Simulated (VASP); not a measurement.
Level of theory: RPBE GGA, VASP's PBE PAW potentials (set 64) (plane waves; VASP).

The input files of a VASP run:

**KPOINTS**
```
Automatic
0
gamma
7 7 7
0 0 0
```

INCAR:
```
SYSTEM = PbTe
PREC = Accurate
ENCUT = 520
EDIFF = 1E-7
NELM = 100
ALGO = Normal
LREAL = .FALSE.
LASPH = .TRUE.
ISMEAR = 0
SIGMA = 0.05
GGA = RP
LMAXMIX = 4
LWAVE = .FALSE.
LCHARG = .FALSE.
ISIF = 2
```

### POSCAR
```
PbTe
6.651810
  0.0000000000   0.5000000207   0.5000000207
  0.5000000207   0.0000000000   0.5000000207
  0.5000000207   0.5000000207   0.0000000000
Te Pb
1 1
Cart
  0.5000000207   0.5000000207   0.5000000207
  0.0000000000   0.0000000000   0.0000000000
```

POTCAR, in this order: Te Pb_d (PBE.64 set). Program: vasp_std.

The run wrote:

OUTCAR:
```
 ion  position               nearest neighbor table
   1  0.500  0.500  0.500-   2 3.33   2 3.33   2 3.33   2 3.33   2 3.33   2 3.33
   2  0.000  0.000  0.000-   1 3.33   1 3.33   1 3.33   1 3.33   1 3.33   1 3.33
  LATTYP: Found a face centered cubic cell.
 ALAT       =     6.6518102756
 Subroutine PRICEL returns:
 Original cell was already a primitive cell.
 Subroutine GETGRP returns: Found 48 space group operations
The static configuration has the point symmetry O_h .
The dynamic configuration has the point symmetry O_h .
 Subroutine INISYM returns: Found 48 space group operations
 Subroutine IBZKPT returns following result:
 Found     20 irreducible k-points:

 Following reciprocal coordinates:
            Coordinates               Weight
  0.000000  0.000000  0.000000      1.000000
  0.142857  0.000000  0.000000      8.000000
  0.285714  0.000000  0.000000      8.000000
  0.428571  0.000000  0.000000      8.000000
  0.142857  0.142857  0.000000      6.000000
  0.285714  0.142857  0.000000     24.000000
  0.428571  0.142857  0.000000     24.000000
 -0.428571  0.142857  0.000000     24.000000
 -0.285714  0.142857  0.000000     24.000000
 -0.142857  0.142857  0.000000     12.000000
  0.285714  0.285714  0.000000      6.000000
  0.428571  0.285714  0.000000     24.000000
 -0.428571  0.285714  0.000000     24.000000
 -0.285714  0.285714  0.000000     12.000000
  0.428571  0.428571  0.000000      6.000000
 -0.428571  0.428571  0.000000     12.000000
  0.428571  0.285714  0.142857     24.000000
 -0.428571  0.285714  0.142857     48.000000
 -0.428571  0.428571  0.142857     24.000000
 -0.285714  0.428571  0.142857     24.000000
   k-points           NKPTS =     20   k-points in BZ     NKDIM =     20   number of bands    NBANDS=     14
   number of dos      NEDOS =    301   number of ions     NIONS =      2
   total plane-waves  NPLWV =  46656
   dimension x,y,z NGX =    36 NGY =   36 NGZ =   36
   dimension x,y,z NGXF=    72 NGYF=   72 NGZF=   72
   ions per type =               1   1
   PREC   = accura    normal or accurate (medium, high low for compatibility)
   ISTART =      0    job   : 0-new  1-cont  2-samecut
   ICHARG =      2    charge: 1-file 2-atom 10-const
   ISPIN  =      1    spin polarized calculation?
   LNONCOLLINEAR =      F non collinear calculations
   LSORBIT =      F    spin-orbit coupling
   INIWAV =      1    electr: 0-lowe 1-rand  2-diag
   ENCUT  =  520.0 eV  38.22 Ry    6.18 a.u.   8.75  8.75  8.75*2*pi/ulx,y,z
   NELM   =    100;   NELMIN=  2; NELMDL= -5     # of ELM steps
   EDIFF  = 0.1E-06   stopping-criterion for ELM
   LREAL  =      F    real-space projection
   NLSPLINE    = F    spline interpolate recip. space projectors
   LMAXMIX     =    4 max onsite mixed and CHGCAR
   VOSKOWN=      0    Vosko Wilk Nusair interpolation
   EDIFFG = 0.1E-05   stopping-criterion for IOM
   NSW    =      0    number of steps for IOM
   NBLOCK =      1;   KBLOCK =      1    inner block; outer block
   IBRION =     -1    ionic relax: 0-MD 1-quasi-New 2-CG
   NFREE  =      0    steps in history (QN), initial steepest desc. (CG)
   ISIF   =      2    stress and relaxation
   ISYM   =      2    0-nonsym 1-usesym 2-fastsym
   TEIN   =    0.0    initial temperature
   TEBEG  =    0.0;   TEEND  =   0.0 temperature during run
   SMASS  =  -3.00    Nose mass-parameter (am)
   PSTRESS=    0.0 pullay stress
   NELECT =      20.0000    total number of electrons
   EFERMI =   0.00;   METHOD = LEGACY
   ISMEAR =     0;   SIGMA  =   0.05  broadening in eV -4-tet -1-fermi 0-gaus
   IALGO  =     38    algorithm
   LDIAG  =      T    sub-space diagonalisation (order eigenvalues)
   IMIX   =      4    mixing-type and parameters
     AMIX     =   0.40;   BMIX     =  1.00
     AMIX_MAG =   1.60;   BMIX_MAG =  1.00
...
```

### OSZICAR
```
       N       E                     dE             d eps       ncg     rms          rms(c)
DAV:   1     0.154621826313E+03    0.15462E+03   -0.92419E+03   560   0.137E+03
DAV:   2     0.550454318488E+01   -0.14912E+03   -0.14591E+03   566   0.335E+02
DAV:   3    -0.667593964926E+01   -0.12180E+02   -0.12142E+02   752   0.102E+02
DAV:   4    -0.698803889385E+01   -0.31210E+00   -0.31199E+00   632   0.201E+01
DAV:   5    -0.699823797518E+01   -0.10199E-01   -0.10199E-01   760   0.326E+00    0.287E+00
DAV:   6    -0.683857196127E+01    0.15967E+00   -0.40154E-01   742   0.447E+00    0.177E+00
DAV:   7    -0.683784613823E+01    0.72582E-03   -0.11385E-01   680   0.178E+00    0.932E-01
DAV:   8    -0.684291489654E+01   -0.50688E-02   -0.15281E-02   566   0.144E+00    0.168E-01
DAV:   9    -0.684267146684E+01    0.24343E-03   -0.19738E-03   786   0.518E-01    0.768E-02
DAV:  10    -0.684284203789E+01   -0.17057E-03   -0.36086E-04   566   0.126E-01    0.236E-02
DAV:  11    -0.684286831758E+01   -0.26280E-04   -0.10591E-04   652   0.101E-01    0.147E-02
DAV:  12    -0.684286851470E+01   -0.19712E-06   -0.53950E-06   716   0.151E-02    0.131E-02
DAV:  13    -0.684286800930E+01    0.50540E-06   -0.36821E-06   584   0.118E-02    0.550E-03
DAV:  14    -0.684286818026E+01   -0.17096E-06   -0.91268E-07   704   0.917E-03    0.456E-03
DAV:  15    -0.684286832604E+01   -0.14578E-06   -0.10550E-07   454   0.214E-03    0.202E-03
DAV:  16    -0.684286853121E+01   -0.20517E-06   -0.21357E-08   298   0.101E-03    0.111E-03
DAV:  17    -0.684286850164E+01    0.29568E-07   -0.43262E-09   298   0.555E-04
   1 F= -.68428685E+01 E0= -.68428685E+01  d E =-.112269E-15
```

OUTCAR:
```
------------------------ aborting loop because EDIFF is reached ----------------------------------------
  FORCE on cell =-STRESS in cart. coord.  units (eV):
  Direction    XX          YY          ZZ          XY          YZ          ZX
  --------------------------------------------------------------------------------------
  Total       -0.0003275     -0.0003275     -0.0003275     -0.0000000     -0.0000000      0.0000000
  in kB       -0.0071322     -0.0071322     -0.0071322     -0.0000000     -0.0000000      0.0000000
  external PRESSURE =      -0.0071322 kB  Pullay stress =       0.0000000 kB
  volume of cell :       73.58
      direct lattice vectors                 reciprocal lattice vectors
     0.000000000  3.325905138  3.325905138    -0.150335015  0.150335015  0.150335015
     3.325905138  0.000000000  3.325905138     0.150335015 -0.150335015  0.150335015
     3.325905138  3.325905138  0.000000000     0.150335015  0.150335015 -0.150335015
  FREE ENERGIE OF THE ION-ELECTRON SYSTEM (eV)
  ---------------------------------------------------
  free  energy   TOTEN  =        -6.8428685016 eV

  energy  without entropy=       -6.8428685016  energy(sigma->0) =       -6.84286850
```
(Selected blocks of OUTCAR.)

The compound is PbTe in the rock salt structure. It was relaxed first, which changed the volume by +9 %.
